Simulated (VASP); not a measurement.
OSZICAR of a VASP run on Cu2ScSi2 (space group I4/mmm):

**OSZICAR**
```
       N       E                     dE             d eps       ncg     rms          rms(c)
DAV:   1     0.276583544821E+03    0.27658E+03   -0.12607E+04  3600   0.139E+03
DAV:   2    -0.148799925570E+02   -0.29146E+03   -0.28837E+03  3880   0.471E+02
DAV:   3    -0.362775941836E+02   -0.21398E+02   -0.21156E+02  5840   0.140E+02
DAV:   4    -0.368373189876E+02   -0.55972E+00   -0.55706E+00  5608   0.213E+01
DAV:   5    -0.368536990880E+02   -0.16380E-01   -0.16368E-01  5824   0.384E+00    0.203E+01
DAV:   6    -0.364910773240E+02    0.36262E+00   -0.12220E+02  5152   0.234E+02    0.149E+01
DAV:   7    -0.307559217312E+02    0.57352E+01   -0.31846E+01  4888   0.117E+02    0.495E+00
DAV:   8    -0.309152910383E+02   -0.15937E+00   -0.47689E+00  6232   0.246E+01    0.231E+00
DAV:   9    -0.308728002195E+02    0.42491E-01   -0.32228E-01  5912   0.110E+01    0.381E-01
DAV:  10    -0.308695866618E+02    0.32136E-02   -0.22417E-02  5696   0.314E+00    0.296E-01
DAV:  11    -0.308686366993E+02    0.94996E-03   -0.45644E-03  6056   0.129E+00    0.137E-01
DAV:  12    -0.308687191720E+02   -0.82473E-04   -0.74045E-04  6272   0.470E-01    0.727E-02
DAV:  13    -0.308686444215E+02    0.74751E-04   -0.47680E-04  5456   0.456E-01    0.148E-02
DAV:  14    -0.308686503794E+02   -0.59579E-05   -0.55194E-05  5880   0.617E-02    0.146E-02
DAV:  15    -0.308686483617E+02    0.20177E-05   -0.35680E-06  3512   0.342E-02    0.848E-03
DAV:  16    -0.308686476724E+02    0.68929E-06   -0.46646E-06  4408   0.325E-02
   1 F= -.30868648E+02 E0= -.30830446E+02  d E =-.764027E-01
```

Q: Which electronic solver shows in the log?

A: It is blocked Davidson (ALGO = Normal, or the opening steps of other solvers). The INCAR had ALGO = Normal.

Q: Can the final energy be trusted as converged?

A: The run converged. It stopped with EDIFF = 1E-6, NELM = 100 (LDA (Ceperley-Alder, Perdew-Zunger), plane waves, VASP's LDA PAW potentials (set 64)).

The structure comes from a computed database's Cu2ScSi2 entry (I4/mmm); how it stands against other phases isn't given here. The cell was not relaxed at this level. The electron count is odd and the run is not spin-polarised, which forces a metal.
